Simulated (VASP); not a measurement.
# FeCl3 (Pm-3m) in VASP: single point with LDA+U

Aim: the single point of FeCl3 with LDA+U.

Program: VASP 6.6.1. These are calculated values, not measurements. Logs are shortened: lines on timing, memory, paths and dates and some standing lists are left out, and cuts for length are marked.

## Step 1: Starting point

Symmetry: Pm-3m, No. 221, cubic system. The conventional cell has a = 4.943 Å, b = 4.943 Å, c = 4.943 Å, α = 90.00°, β = 90.00°, γ = 90.00°. Around Fe (site symmetry m-3m) lie 6 Cl at 2.47 Å. Cl (site symmetry 4/mmm) has 2 Fe at 2.47 Å as nearest neighbours.

The cell comes from a database or a generator and needn't be the stable form of this composition.

## Step 2: Single point, LDA+U

Contents of INCAR:

```
SYSTEM = FeCl3
ALGO     = Normal         ! electronic algorithm
EDIFF    = 1E-6           ! SCF threshold, eV
ENCUT    = 520            ! plane-wave cutoff, eV
ISIF     = 2              ! what is computed and relaxed
ISMEAR   = 0              ! smearing method
LASPH    = .TRUE.         ! aspherical terms in the spheres
LCHARG   = .FALSE.        ! write CHGCAR
LDAU     = .TRUE.         ! DFT+U
LDAUJ    = 0 0          
LDAUL    = 2 -1           ! shell
LDAUPRINT= 1            
LDAUTYPE = 2            
LDAUU    = 7 0            ! U, eV
LMAXMIX  = 4              ! l up to which the mixer works
LREAL    = .FALSE.        ! projectors in reciprocal space
LWAVE    = .FALSE.        ! write WAVECAR
NBANDS   = 22             ! bands
NELM     = 150            ! most SCF steps
PREC     = Accurate       ! precision mode
SIGMA    = 0.05           ! smearing width, eV
```

Contents of KPOINTS:

```
k-points
0
G
  4 4 4
  0 0 0
```

Contents of POSCAR:

```
FeCl3
1.0
    4.9425175000      0.0000000000      0.0000000000
    0.0000000000      4.9425175000      0.0000000000
    0.0000000000      0.0000000000      4.9425175000
Fe Cl
1 3
Direct
    0.0000000000      0.0000000000      0.0000000000
    0.5000000000      0.0000000000      0.0000000000
    0.0000000000      0.0000000000      0.5000000000
    0.0000000000      0.5000000000      0.0000000000
```

Potentials or basis: VASP PAW LDA potentials, release 64 (Fe, Cl).

Command:

```
cat potpaw_LDA.64/Fe/POTCAR potpaw_LDA.64/Cl/POTCAR > POTCAR
mpirun -np 1 vasp_std > vasp.out
```

OUTCAR:

```text
SYSTEM = FeCl3
   EDIFF = 1E-6
   ENCUT = 520
   ISIF = 2
   ISMEAR = 0
   LASPH = .TRUE.
   LREAL = .FALSE.
   NELM = 150
   PREC = Accurate

 ion  position               nearest neighbor table
   1  0.000  0.000  0.000-   2 2.47   3 2.47   4 2.47   3 2.47   4 2.47   2 2.47
   2  0.500  0.000  0.000-   1 2.47   1 2.47
   3  0.000  0.000  0.500-   1 2.47   1 2.47
   4  0.000  0.500  0.000-   1 2.47   1 2.47

  LATTYP: Found a simple cubic cell.
 ALAT       =     4.9425175000

  Lattice vectors:

 A1 = (   4.9425175000,   0.0000000000,   0.0000000000)
 A2 = (   0.0000000000,   4.9425175000,   0.0000000000)
 A3 = (   0.0000000000,   0.0000000000,   4.9425175000)

Analysis of symmetry for initial positions (statically):
=====================================================================
 Subroutine PRICEL returns:
 Original cell was already a primitive cell.

 Routine SETGRP: Setting up the symmetry group for a
 simple cubic supercell.

 Subroutine GETGRP returns: Found 48 space group operations
 (whereof 48 operations were pure point group operations)
 out of a pool of 48 trial point group operations.

The static configuration has the point symmetry O_h .

Analysis of symmetry for dynamics (positions and initial velocities):
=====================================================================
 Subroutine PRICEL returns:
 Original cell was already a primitive cell.

 Routine SETGRP: Setting up the symmetry group for a
 simple cubic supercell.

 Subroutine GETGRP returns: Found 48 space group operations
 (whereof 48 operations were pure point group operations)
 out of a pool of 48 trial point group operations.

The dynamic configuration has the point symmetry O_h .

 Subroutine INISYM returns: Found 48 space group operations
 (whereof 48 operations are pure point group operations),
 and found     1 'primitive' translations

----------------------------------------------------------------------------------------

                                     Primitive cell

  volume of cell :     120.7382

  direct lattice vectors                    reciprocal lattice vectors
     4.942517500  0.000000000  0.000000000     0.202326041  0.000000000  0.000000000
     0.000000000  4.942517500  0.000000000     0.000000000  0.202326041  0.000000000
     0.000000000  0.000000000  4.942517500     0.000000000  0.000000000  0.202326041

  length of vectors
     4.942517500  4.942517500  4.942517500     0.202326041  0.202326041  0.202326041

  position of ions in fractional coordinates (direct lattice)
     0.000000000  0.000000000  0.000000000
     0.500000000  0.000000000  0.000000000
     0.000000000  0.000000000  0.500000000
     0.000000000  0.500000000  0.000000000

  ion indices of the primitive-cell ions
   primitive index   ion index
                 1           1
                 2           2
                 3           3
                 4           4

----------------------------------------------------------------------------------------

 KPOINTS: k-points

Automatic generation of k-mesh.
 Grid dimensions read from file:
 generate k-points for:    4    4    4

 Generating k-lattice:

  Cartesian coordinates                     Fractional coordinates (reciprocal lattice)
     0.050581510  0.000000000  0.000000000     0.250000000  0.000000000  0.000000000
     0.000000000  0.050581510  0.000000000     0.000000000  0.250000000  0.000000000
[... 27 lines left out ...]
   total plane-waves  NPLWV =  64000
   dimension x,y,z NGX =    40 NGY =   40 NGZ =   40
   dimension x,y,z NGXF=    80 NGYF=   80 NGZF=   80
   ions per type =               1   3
   NGX,Y,Z   is equivalent  to a cutoff of  13.45, 13.45, 13.45 a.u.
   NGXF,Y,Z  is equivalent  to a cutoff of  26.91, 26.91, 26.91 a.u.
 SYSTEM =  FeCl3
   PREC   = accura    normal or accurate (medium, high low for compatibility)
   ISTART =      0    job   : 0-new  1-cont  2-samecut
   ICHARG =      2    charge: 1-file 2-atom 10-const
   ISPIN  =      1    spin polarized calculation?
   LNONCOLLINEAR =      F non collinear calculations
   LSORBIT =      F    spin-orbit coupling
   LASPH  =      T    aspherical Exc in radial PAW
   ENCUT  =  520.0 eV  38.22 Ry    6.18 a.u.   9.19  9.19  9.19*2*pi/ulx,y,z
   NELM   =    150;   NELMIN=  2; NELMDL= -5     # of ELM steps
   EDIFF  = 0.1E-05   stopping-criterion for ELM
   LREAL  =      F    real-space projection
   EDIFFG = 0.1E-04   stopping-criterion for IOM
   NSW    =      0    number of steps for IOM
   IBRION =     -1    ionic relax: 0-MD 1-quasi-New 2-CG
   NFREE  =      0    steps in history (QN), initial steepest desc. (CG)
   ISIF   =      2    stress and relaxation
   ISYM   =      2    0-nonsym 1-usesym 2-fastsym
   POTIM  = 0.5000    time-step for ionic-motion
   TEBEG  =    0.0;   TEEND  =   0.0 temperature during run
   PSTRESS=    0.0 pullay stress
   NELECT =      29.0000    total number of electrons
   NUPDOWN=      -1.0000    fix difference up-down
   EMIN   =  10.00;   EMAX   =-10.00  energy-range for DOS
   EFERMI =   0.00;   METHOD = LEGACY
   ISMEAR =     0;   SIGMA  =   0.05  broadening in eV -4-tet -1-fermi 0-gaus
   EFERMI_NEDOS =   21; number of points for ismear=-14 and -15
   IALGO  =     38    algorithm
   IMIX   =      4    mixing-type and parameters
     AMIX     =   0.40;   BMIX     =  1.00
     AMIX_MAG =   1.60;   BMIX_MAG =  1.00
  volume/ion in A,a.u.               =      30.18       203.70
  Fermi-wavevector in a.u.,A,eV,Ry     =   1.017636  1.923054 14.089972  1.035584
  Thomas-Fermi vector in A             =   2.151048
   LORBIT       =      0    0 simple, 1 ext, 2 COOP (PROOUT), +10 PAW based schemes
 LDA+U is selected, type is set to LDAUTYPE =  2
   angular momentum for each species LDAUL =     2   -1
   U (eV)           for each species LDAUU =   7.0  0.0
   J (eV)           for each species LDAUJ =   0.0  0.0
   GGA     = CA    functional components
   LHFCALC =     F    Hartree Fock is set to
   AEXX    =    0.0000 exact exchange contribution
   IVDW    =     0    specifies the selected vdW correction
   LEPSILON=     F    determine dielectric tensor
   LRPA    =     F    only Hartree local field effects (RPA)
 non-spin polarized calculation
 Gauss-broadening in eV      SIGMA  =   0.05
  energy-cutoff  :      520.00
  volume of cell :      120.74
 maximum number of plane-waves:      3294
 NGX is ok and might be reduce to    40
   NGX = 19   NGY = 19   NGZ = 19

atom =   1  type =  1  l = 2

 onsite density matrix

spin component  1

  0.9684  0.0000  0.0000 -0.0000  0.0000
  0.0000  0.9684  0.0000  0.0000 -0.0000
  0.0000  0.0000  0.1083  0.0000  0.0000
 -0.0000  0.0000  0.0000  0.9684  0.0000
  0.0000 -0.0000  0.0000  0.0000  0.1083

spin component  2

  0.9684  0.0000  0.0000 -0.0000  0.0000
  0.0000  0.9684  0.0000  0.0000 -0.0000
  0.0000  0.0000  0.1083  0.0000  0.0000
 -0.0000  0.0000  0.0000  0.9684  0.0000
  0.0000 -0.0000  0.0000  0.0000  0.1083

 occupancies and eigenvectors

  o =  0.1083  v =  0.0000 -0.0000 -0.0102 -0.0000  0.9999  0.0000  0.0000  0.0000  0.0000  0.0000      0.0000  0.0000  0.0000  0.0000  0.0000  0.0000  0.0000  0.0000  0.0000  0.0000
  o =  0.1083  v =  0.0000  0.0000  0.0000  0.0000  0.0000  0.0000 -0.0000 -0.0102 -0.0000  0.9999      0.0000  0.0000  0.0000  0.0000  0.0000  0.0000  0.0000  0.0000  0.0000  0.0000
  o =  0.1083  v =  0.0000 -0.0000 -0.9999 -0.0000 -0.0102  0.0000  0.0000  0.0000  0.0000  0.0000      0.0000  0.0000  0.0000  0.0000  0.0000  0.0000  0.0000  0.0000  0.0000  0.0000
  o =  0.1083  v =  0.0000  0.0000  0.0000  0.0000  0.0000  0.0000 -0.0000 -0.9999 -0.0000 -0.0102      0.0000  0.0000  0.0000  0.0000  0.0000  0.0000  0.0000  0.0000  0.0000  0.0000
  o =  0.9684  v =  0.0000 -0.3350  0.0000 -0.9422 -0.0000  0.0000  0.0000  0.0000  0.0000  0.0000      0.0000  0.0000  0.0000  0.0000  0.0000  0.0000  0.0000  0.0000  0.0000  0.0000
  o =  0.9684  v =  0.0000  0.0000  0.0000  0.0000  0.0000  0.0000 -0.3350  0.0000 -0.9422 -0.0000      0.0000  0.0000  0.0000  0.0000  0.0000  0.0000  0.0000  0.0000  0.0000  0.0000
  o =  0.9684  v =  0.0000  0.0000  0.0000  0.0000  0.0000  0.0000 -0.9422  0.0000  0.3350 -0.0000      0.0000  0.0000  0.0000  0.0000  0.0000  0.0000  0.0000  0.0000  0.0000  0.0000
  o =  0.9684  v =  0.0000 -0.9422  0.0000  0.3350 -0.0000  0.0000  0.0000  0.0000  0.0000  0.0000      0.0000  0.0000  0.0000  0.0000  0.0000  0.0000  0.0000  0.0000  0.0000  0.0000
  o =  0.9684  v =  0.0000  0.0000  0.0000  0.0000  0.0000  1.0000  0.0000  0.0000  0.0000  0.0000      0.0000  0.0000  0.0000  0.0000  0.0000  0.0000  0.0000  0.0000  0.0000  0.0000
  o =  0.9684  v =  1.0000  0.0000  0.0000  0.0000  0.0000  0.0000  0.0000  0.0000  0.0000  0.0000      0.0000  0.0000  0.0000  0.0000  0.0000  0.0000  0.0000  0.0000  0.0000  0.0000

 number of electron      28.9999989 magnetization

 Free energy of the ion-electron system (eV)
  ---------------------------------------------------
  ext. energy  EPLUGINS =         0.00000000
  ---------------------------------------------------
  free energy    TOTEN  =       -11.31333833 eV

  energy without entropy =      -11.30162785  energy(sigma->0) =      -11.30748309

 E-fermi :  -2.1632     XC(G=0):  -7.8874

 val. band max:       -2.1661009737   @ k =   0.5000   0.2500   0.0000
 cond. band min:      -2.1111186896   @ k =   0.5000   0.2500   0.2500
 fundamental gap:      0.0549822841
 Fermi energy:        -2.1631757372

 k-point     1 :       0.0000    0.0000    0.0000
  band No.  band energies     occupation
      1     -15.7137      2.00000
      2     -14.8379      2.00000
      3     -14.8379      2.00000
      4      -4.8913      2.00000
      5      -4.8913      2.00000
      6      -4.8913      2.00000
[... 239 lines left out ...]
     21       5.7672      0.00000
     22       9.3159      0.00000

------------------------ aborting loop because EDIFF is reached ----------------------------------------

  FORCE on cell =-STRESS in cart. coord.  units (eV):
  Direction    XX          YY          ZZ          XY          YZ          ZX
  --------------------------------------------------------------------------------------
  -------------------------------------------------------------------------------------
  Total       -4.8817633     -4.8817633     -4.8817633     -0.0000000     -0.0000000     -0.0000000
  in kB      -64.7802544    -64.7802544    -64.7802544     -0.0000000     -0.0000000     -0.0000000
  external PRESSURE =     -64.7802544 kB  Pullay stress =       0.0000000 kB

 VOLUME and BASIS-vectors are now :
 -----------------------------------------------------------------------------
  energy-cutoff  :      520.00
  volume of cell :      120.74
      direct lattice vectors                 reciprocal lattice vectors
     4.942517500  0.000000000  0.000000000     0.202326041  0.000000000  0.000000000
     0.000000000  4.942517500  0.000000000     0.000000000  0.202326041  0.000000000
     0.000000000  0.000000000  4.942517500     0.000000000  0.000000000  0.202326041

 POSITION                                       TOTAL-FORCE (eV/Angst)
 -----------------------------------------------------------------------------------
      0.00000      0.00000      0.00000         0.000000      0.000000      0.000000
      2.47126      0.00000      0.00000         0.000000      0.000000      0.000000
      0.00000      0.00000      2.47126         0.000000      0.000000      0.000000
      0.00000      2.47126      0.00000         0.000000      0.000000      0.000000
 -----------------------------------------------------------------------------------
    total drift:                                0.000000      0.000000     -0.000000

  FREE ENERGIE OF THE ION-ELECTRON SYSTEM (eV)
  ---------------------------------------------------
  free  energy   TOTEN  =       -11.3133383268 eV

  energy  without entropy=      -11.3016278532  energy(sigma->0) =      -11.30748309
```

Run time: 26 s. Hardware: 1 thread of Intel Xeon Platinum 8488C (Sapphire Rapids), shared host; peak memory 0.2 GiB.

Results:

| Property | Result |
| --- | --- |
| Free energy | -11.3133 eV |
| Pressure | -6.5 GPa |
| Band gap on the k mesh | none (metal or under the smearing width) |

Eigenvalues of the final occupation matrices:
```tsv
site	spin	trace	eigenvalues
site 1 d	1	3.12	0.11 0.11 0.97 0.97 0.97
site 1 d	2	3.12	0.11 0.11 0.97 0.97 0.97
```

Caveat: an odd number of electrons without spin polarisation forces a metal; a magnetic or distorted state may lie lower; the run has no spin polarisation; U without spin polarisation on a metal has little footing. Spin polarisation is off, so any magnetic state and its effect on volume and gap are missing.
